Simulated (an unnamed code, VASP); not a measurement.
## AlGaP2 (generalised stacking fault on (111) (glide set) of a GaP-AlP solid solution): VASP beside the unnamed code

Wanted: the spread between two codes on one cell, functional and k mesh. Of the first pair: The structure shown is the start of the unnamed-code relaxation below; VASP solves that cell, so the two are compared at the walk's first step.

Main program and level: unnamed code; plane waves, with VASP 6.6.1 beside it; PBE.

### Step 1. The starting structure

The cell holds 72 atoms: 18 Al, 36 P and 18 Ga. Cell: a = 6.683 Å, b = 11.576 Å, c = 19.233 Å, α = 90.0°, β = 83.3°, γ = 90.0°. As first built, before any earlier steps moved the atoms or strained the cell (in the runner's words): zinc-blende GaP (a = 5.4569 A), cell with z along [111], 1 x 3 x 2 periods; the third cell vector is tilted by 0.333 of 1/2[11-2] and lengthened by 0.2 A, so the cell holds one fault (glide set); displaced by a Gaussian of 0.01 A; 18 of 36 Ga sites given to Al at random (lattice constant by Vegard's rule between GaP and AlP). The structure's axis is c.

### Step 2. The unnamed code: relaxation, PBE

The unnamed code runs on its PAW soft_1 files.

The two programs are compared at the cell with which this relaxation starts, whose forces are those of its first step.

input.yaml

```yaml
crystal:
  lattice:
    - [6.683310288696762, 0.0, 0.0]
    - [0.0, 11.575832982770613, 0.0]
    - [2.227747818531292, 0.0, 19.10325610364521]
  atoms:
    - { symbol: Al, position: [0.4931737385046218, 0.1646897702124627, 0.019701810471044932] }
    - { symbol: P, position: [0.4553247644554857, 0.1667854148940318, 0.14377835437441075] }
    - { symbol: Ga, position: [0.7700734672306606, 0.1670749994941429, 0.18567438909750336] }
    - { symbol: P, position: [0.7328728245587819, 0.16841489411009175, 0.309469473293339] }
    - { symbol: Ga, position: [0.9942301226738675, 0.0008557034325040062, 0.020195029220853613] }
    - { symbol: P, position: [0.9476802519668823, 0.9999448937248523, 0.1452903768915732] }
    - { symbol: Al, position: [0.27243532679362453, 0.0002579381823183286, 0.18533239753085276] }
    - { symbol: P, position: [0.22949472186154135, 0.9999235634092971, 0.30897244802489027] }
    - { symbol: Ga, position: [0.5481125635367403, 0.0005739668221669587, 0.35108948094911274] }
    - { symbol: P, position: [0.5083416572001956, 0.9981906724960944, 0.4750807600467453] }
    - { symbol: Al, position: [0.49251738602021516, 0.5002450808117622, 0.019928196040785662] }
    - { symbol: P, position: [0.45178601033940774, 0.500193646019328, 0.14412218056743223] }
    - { symbol: Ga, position: [0.7696825815982103, 0.4992907518890143, 0.1855387062588164] }
    - { symbol: P, position: [0.730573635516734, 0.49906512172864026, 0.3082141480413106] }
    - { symbol: Al, position: [0.9942845866602011, 0.33291770822026034, 0.021201544476217075] }
    - { symbol: P, position: [0.9505662205714206, 0.3325001868387509, 0.14418770801597766] }
    - { symbol: Ga, position: [0.2712349255299562, 0.3334626194921655, 0.18510940796814865] }
    - { symbol: P, position: [0.23075284743159724, 0.33303785587879275, 0.30974170560425635] }
    - { symbol: Al, position: [0.5498524874246231, 0.3335433870077045, 0.34982814990569555] }
    - { symbol: P, position: [0.5116944992049358, 0.33382863849440925, 0.4733533507744383] }
    - { symbol: Ga, position: [0.050865523214590695, 0.165182439323885, 0.34972124534474364] }
    - { symbol: P, position: [0.00897749166499092, 0.1658861628079464, 0.4731600607187861] }
    - { symbol: Ga, position: [0.32604291481144987, 0.1669843129066055, 0.5150456987518549] }
    - { symbol: P, position: [0.2860137164214037, 0.16713435445940794, 0.6388132709448612] }
    - { symbol: Al, position: [0.6083260799783813, 0.16576778638804068, 0.6797185663042249] }
    - { symbol: P, position: [0.5634258191306388, 0.16811699378292438, 0.8043238272205133] }
    - { symbol: Ga, position: [0.8281893738303264, 0.9989834459151479, 0.5155143055753886] }
    - { symbol: P, position: [0.7859048364245917, 0.0003784515049482939, 0.637945738199286] }
    - { symbol: Al, position: [0.10710274827462941, 0.9997882409040627, 0.680010734667701] }
    - { symbol: P, position: [0.06554440613379503, 0.9996428603076797, 0.803088807584072] }
    - { symbol: Ga, position: [0.38611114075896824, 0.0002856163639774364, 0.8455584293282755] }
    - { symbol: P, position: [0.3441165373949163, 0.9991330169966505, 0.9693025046432647] }
    - { symbol: Ga, position: [0.49290236227404854, 0.8322735529830437, 0.020750560028267313] }
    - { symbol: P, position: [0.4517112888544132, 0.8322702251452825, 0.1445175049906117] }
    - { symbol: Al, position: [0.7727164899114835, 0.8339974930915843, 0.18553257541948445] }
    - { symbol: P, position: [0.729363504517065, 0.8336603874369983, 0.30980153930053916] }
    - { symbol: Ga, position: [0.9930211929367209, 0.6670784868834811, 0.021095398410876192] }
    - { symbol: P, position: [0.952313668932729, 0.6676898336695071, 0.14438416855003547] }
    - { symbol: Al, position: [0.2691263889655449, 0.6665558546228906, 0.1848671722675234] }
    - { symbol: P, position: [0.231025945934264, 0.6655165458262787, 0.3099552722193215] }
    - { symbol: Al, position: [0.554012925920174, 0.6667658303325343, 0.3508764703934055] }
    - { symbol: P, position: [0.5089169708182646, 0.6669513483786265, 0.4743434801258962] }
    - { symbol: Ga, position: [0.05174977326081684, 0.49930348205859837, 0.3495253056644565] }
    - { symbol: P, position: [0.008712248601144399, 0.49988216707164435, 0.4754504407673355] }
    - { symbol: Al, position: [0.3268732867155359, 0.499971956121815, 0.5159475262258039] }
    - { symbol: P, position: [0.2869690945436207, 0.5002436861864639, 0.6390919396060577] }
    - { symbol: Al, position: [0.6059193711273734, 0.4990810080450105, 0.6809424546226294] }
    - { symbol: P, position: [0.5645057414335564, 0.5003302516579867, 0.8038372584983781] }
    - { symbol: Al, position: [0.8282629727692313, 0.3339356551582361, 0.5150189376433554] }
    - { symbol: P, position: [0.7876319791061073, 0.3327956986281912, 0.6399767349440375] }
    - { symbol: Al, position: [0.10707734841733467, 0.33503282104018595, 0.6796802540246546] }
    - { symbol: P, position: [0.06644972364394089, 0.33294588269168085, 0.8058066449890628] }
    - { symbol: Ga, position: [0.3837961578477332, 0.3315005237820023, 0.845814321622541] }
    - { symbol: P, position: [0.34671134894708144, 0.33200928920512945, 0.9689405046461727] }
    - { symbol: Al, position: [0.8834038924069614, 0.16750714295555755, 0.8453879009391182] }
    - { symbol: P, position: [0.8430136306954588, 0.1675054805505012, 0.9684800721535416] }
    - { symbol: Al, position: [0.04669871675010135, 0.8313920281027491, 0.35079003314785684] }
    - { symbol: P, position: [0.00846581591367473, 0.834329854969755, 0.4735948053401139] }
    - { symbol: Al, position: [0.326001896275797, 0.8320702472640957, 0.5154879224013261] }
    - { symbol: P, position: [0.2853194215363458, 0.8338123842179364, 0.6392793755248277] }
    - { symbol: Ga, position: [0.6045246946659213, 0.8326160504717713, 0.6808373161470725] }
    - { symbol: P, position: [0.5634134895112797, 0.8353362097561177, 0.803746393832638] }
    - { symbol: Ga, position: [0.8252991370800823, 0.66741305562591, 0.5157900162062116] }
    - { symbol: P, position: [0.7877461241965935, 0.6663073653572333, 0.6391001952570874] }
    - { symbol: Ga, position: [0.10857041434004122, 0.6659734278667468, 0.678649438861043] }
    - { symbol: P, position: [0.06341020577533754, 0.6661826919017525, 0.8038044508055152] }
    - { symbol: Ga, position: [0.38578398204432435, 0.6663428067507525, 0.845039037530041] }
    - { symbol: P, position: [0.3447612068723856, 0.666933476104922, 0.9682538624543642] }
    - { symbol: Ga, position: [0.885976127526904, 0.5002490398952114, 0.8460646779281168] }
    - { symbol: P, position: [0.8422255333113907, 0.49922197389767503, 0.9710409132588219] }
    - { symbol: Al, position: [0.8881208687303561, 0.8348576075205475, 0.8441300595665102] }
    - { symbol: P, position: [0.8431097640144437, 0.8330079915287454, 0.9696419164726315] }
kpoints:
  mp_grid:
    grid: [2, 1, 1]
hamiltonian:
  xc: pbe
  pseudopotentials:
    kind: paw
    xc_functional: pbe
    paw:
      folder: "./paw"
scf:
  occupations:
    method: gaussian
    width: 0.05
relax:
  f_tol: 0.05
  max_steps: 83
  cell: {}
output:
  forces: true
```

The run is started by

```
$ python study.py
```

This run, without the script's others, took 1.9 min on 4 threads of Arm Neoverse V2, shared host.

### Step 3. VASP: single point, PBE, start cell, pair 1

The same cell, functional, mesh and smearing now go to VASP, with its own data sets.

Lines of VASP's logs that name or quote its potential files are left out.

INCAR

```
SYSTEM = AlGaP2
PREC = Accurate
ENCUT = 400
EDIFF = 1E-06
NELM = 120
ISMEAR = 0
SIGMA = 0.05
LREAL = Auto
ALGO = Normal
GGA = PE
NBANDS = 288
LORBIT = 11
LWAVE = .FALSE.
LCHARG = .FALSE.
ISIF = 2
LASPH = .TRUE.
GGA_COMPAT = .FALSE.
EFERMI = MIDGAP
KPAR = 2
```

POSCAR

```
AlGaP2
1.0
    6.6833100000      0.0000000000      0.0000000000
    0.0000000000     11.5758330000      0.0000000000
    2.2277480000      0.0000000000     19.1032560000
Al P Ga
18 36 18
Direct
    0.4931696546      0.1646879322      0.0197034474
    0.2724279664      0.0002591606      0.1853348979
    0.4925110813      0.5002490965      0.0199285399
    0.9942783535      0.3329177261      0.0212005744
    0.5498571800      0.3335397116      0.3498304163
    0.6083307117      0.1657677681      0.6797165886
    0.1071040665      0.9997898207      0.6800097324
    0.7727125347      0.8339961366      0.1855338169
    0.2691268901      0.6665524632      0.1848690087
    0.5540119592      0.6667684304      0.3508773583
    0.3268734096      0.4999726586      0.5159486948
    0.6059174139      0.4990828738      0.6809415107
    0.8282680430      0.3339370912      0.5150169165
    0.1070793305      0.3350342044      0.6796799457
    0.8834072194      0.1675041442      0.8453899168
    0.0467031926      0.8313958918      0.3507883682
    0.3259945370      0.8320697094      0.5154880404
    0.8881220163      0.8348600053      0.8441283517
    0.4553285881      0.1667871332      0.1437765374
    0.7328669528      0.1684112063      0.3094708043
    0.9476789046      0.9999453171      0.1452893685
    0.2294947994      0.9999194010      0.3089735069
    0.5083466947      0.9981916636      0.4750813160
    0.4517869798      0.5001972644      0.1441220282
    0.7305774866      0.4990655964      0.3082144740
    0.9505590552      0.3325030691      0.1441900794
    0.2307495284      0.3330386677      0.3097430093
    0.5116905966      0.3338247882      0.4733538618
    0.0089803347      0.1658887097      0.4731601775
    0.2860089659      0.1671326806      0.6388125668
    0.5634288498      0.1681174910      0.8043236190
    0.7859013587      0.0003801022      0.6379436050
    0.0655396514      0.9996429631      0.8030882275
    0.3441172467      0.9991332805      0.9693007307
    0.4517142190      0.8322683992      0.1445198661
    0.7293605044      0.8336592278      0.3098005911
    0.9523199372      0.6676927699      0.1443837637
    0.2310221289      0.6655158208      0.3099576324
    0.5089219019      0.6669498428      0.4743432219
    0.0087098420      0.4998862717      0.4754529804
    0.2869638721      0.5002404579      0.6390900064
    0.5645038456      0.5003268447      0.8038367910
    0.7876333289      0.3327967845      0.6399746724
    0.0664445357      0.3329436422      0.8058050418
    0.3467064803      0.3320106639      0.9689395358
    0.8430213635      0.1675041442      0.9684788813
    0.0084614430      0.8343330454      0.4735946584
    0.2853150158      0.8338147242      0.6392784560
    0.5634113103      0.8353351331      0.8037478009
    0.7877451731      0.6663105800      0.6391004759
    0.0634153086      0.6661809997      0.8038053827
    0.3447654768      0.6669325655      0.9682537888
    0.8422279649      0.4992210928      0.9710386544
    0.8431128035      0.8330113263      0.9696409869
    0.7700768851      0.1670722098      0.1856751540
    0.9942243428      0.0008552300      0.0201955101
    0.5481049870      0.0005701534      0.3510919814
    0.7696883354      0.4992902023      0.1855390516
    0.2712311716      0.3334619634      0.1851098054
    0.0508596614      0.1651803373      0.3497204874
    0.3260381138      0.1669858230      0.5150430900
    0.8281920547      0.9989864228      0.5155142139
    0.3861127394      0.0002850767      0.8455574275
    0.4928954906      0.8322770379      0.0207503894
    0.9930264637      0.6670794231      0.0210958802
    0.0517471677      0.4993074796      0.3495268032
    0.3837978057      0.3315009814      0.8458139283
    0.6045308603      0.8326139467      0.6808368165
    0.8253015610      0.6674163319      0.5157916535
    0.1085751968      0.6659736712      0.6786487078
    0.3857767531      0.6663451347      0.8450391912
    0.8859801439      0.5002490965      0.8460651943
```

KPOINTS

```
Automatic mesh
0
Gamma
2 1 1
0 0 0
```

PAW data sets: Al, P and Ga_d (PBE family, release 64).

The run is started by

```
$ mpirun -np 8 vasp_std
```

Output:

```text
[banner, memory and clock lines left out]
running    8 mpi-ranks, on    1 nodes
[...]
|                                                                             |
|           W    W    AA    RRRRR   N    N  II  N    N   GGGG   !!!           |
|           W    W   A  A   R    R  NN   N  II  NN   N  G    G  !!!           |
|           W    W  A    A  R    R  N N  N  II  N N  N  G       !!!           |
|           W WW W  AAAAAA  RRRRR   N  N N  II  N  N N  G  GGG   !            |
|           WW  WW  A    A  R   R   N   NN  II  N   NN  G    G                |
|           W    W  A    A  R    R  N    N  II  N    N   GGGG   !!!           |
|                                                                             |
|     For optimal performance we recommend to set                             |
|       NCORE = 2 up to number-of-cores-per-socket                            |
|     NCORE specifies how many cores store one orbital (NPAR=cpu/NCORE).      |
|     This setting can greatly improve the performance of VASP for DFT.       |
|     The default, NCORE=1 might be grossly inefficient on modern             |
|     multi-core architectures or massively parallel machines. Do your        |
|     Unfortunately you need to use the default for GW and RPA                |
|     calculations (for HF NCORE is supported but not extensively tested      |
|     yet).                                                                   |
|                                                                             |

 LDA part: xc-table for (Slater+PW92), standard interpolation
 POSCAR, INCAR and KPOINTS ok, starting setup
[...]
entering main loop
       N       E                     dE             d eps       ncg     rms          rms(c)
DAV:   1     0.421081858279E+04    0.42108E+04   -0.15094E+05  1152   0.162E+03
DAV:   2     0.489078908559E+03   -0.37217E+04   -0.36044E+04  1328   0.434E+02
DAV:   3    -0.267873072313E+03   -0.75695E+03   -0.68900E+03  1440   0.173E+02
DAV:   4    -0.355205327647E+03   -0.87332E+02   -0.85845E+02  1592   0.518E+01
[...]
DAV:  15    -0.347090846031E+03   -0.12349E-04   -0.10408E-04  1512   0.559E-02    0.135E-02
DAV:  16    -0.347090849675E+03   -0.36436E-05   -0.21802E-05  1312   0.450E-02    0.456E-03
DAV:  17    -0.347090850387E+03   -0.71186E-06   -0.97609E-06  1216   0.148E-02
   1 F= -.34709085E+03 E0= -.34709085E+03  d E =-.607777E-87
```

From OUTCAR (step 3):

```text
 POSITION                                       TOTAL-FORCE (eV/Angst)
 -----------------------------------------------------------------------------------
      3.33990      1.90640      0.37640         0.107345      0.116845     -1.115545
      2.23360      0.00300      3.54050        -0.095551      0.002612     -0.074645
      3.33600      5.79080      0.38070         0.005357     -0.047525     -1.130575
      6.69230      3.85380      0.40500         0.028040     -0.018917     -1.396111
      4.45420      3.86100      6.68290         0.047229      0.014863      0.091832
      5.57990      1.91890     12.98480        -0.202905      0.092508      0.158527
      2.23070     11.57340     12.99040        -0.159488      0.116997     -0.041988
      5.57760      9.65420      3.54430        -0.181233     -0.124772      0.088172
      2.21050      7.71590      3.53160         0.170938     -0.049153      0.237531
      4.48430      7.71840      6.70290        -0.198774     -0.121970     -0.053410
      3.33400      5.78760      9.85630         0.186978     -0.025272     -0.120706
      5.56650      5.77730     13.00820         0.073524      0.087580     -0.063938
      6.68290      3.86560      9.83850         0.094760     -0.183080      0.171617
      2.22980      3.87830     12.98410         0.031393     -0.200453      0.424416
[...]
-----------------------------------------------------------------------------------
    total drift:                               -0.002486     -0.001708      0.005672

  FREE ENERGIE OF THE ION-ELECTRON SYSTEM (eV)
  ---------------------------------------------------
  free  energy   TOTEN  =      -347.0908503866 eV

  energy  without entropy=     -347.0908503866  energy(sigma->0) =     -347.09085039
```

The run ends at a pressure of 1.45 GPa, with forces up to 1.4 eV/Å.

### Step 4. Differences

Known differences besides the potentials themselves: the unnamed code takes its cutoff from its data sets, VASP runs at 400 eV. Total energies have different zeros and are not compared.

Forces on 10 of the 72 atoms, those with the largest forces and the largest differences (eV/Å; atoms numbered as in POSCAR):

```csv
atom,"unnamed code x, y, z","VASP x, y, z"
Al4,"0.028, -0.019, -1.397","0.028, -0.019, -1.396"
P26,"0.137, 0.099, -0.040","0.137, 0.097, -0.045"
P34,"0.002, -0.007, 1.170","0.003, -0.005, 1.170"
P45,"-0.125, 0.062, 1.372","-0.126, 0.062, 1.373"
P46,"0.034, -0.041, 1.272","0.032, -0.038, 1.271"
P52,"-0.053, -0.101, 1.349","-0.052, -0.103, 1.349"
Ga58,"0.107, 0.115, -0.120","0.104, 0.114, -0.119"
Ga64,"0.066, 0.024, -1.140","0.068, 0.023, -1.139"
Ga65,"0.048, -0.039, -1.232","0.048, -0.038, -1.232"
Ga67,"0.046, 0.346, 0.113","0.043, 0.343, 0.115"
```

The forces differ by 1.3 meV/Å r.m.s., which is 0.4 % of the r.m.s. force of 0.314 eV/Å (both taken over all components).

### Step 5. The unnamed code: relaxation, PBE

This run makes the geometry at which the two programs are then compared. The cell compared in this pair holds 1505.52 Å³, against 1477.92 Å³ for the pair before.

The structure compared here is the end of the unnamed-code relaxation.

This is the run of step 2 again, met here at its other cell.

(Part 1 of 2 ends here.)

[Lines on the potential files, build, host, timing and source positions are cut from VASP's logs without a mark.]

[Logs are printed without paths, hosts, clocks, repeated set-up lines and the standing remarks that a program may print on its own settings, such as how far it seeks lower states.]

[Hosts, paths, dates, database ids (printed as entryN), source tags and the programs' standing remarks are cut or masked in the printed files.]

[VASP runs that did not converge can be left out without a line of their own.]
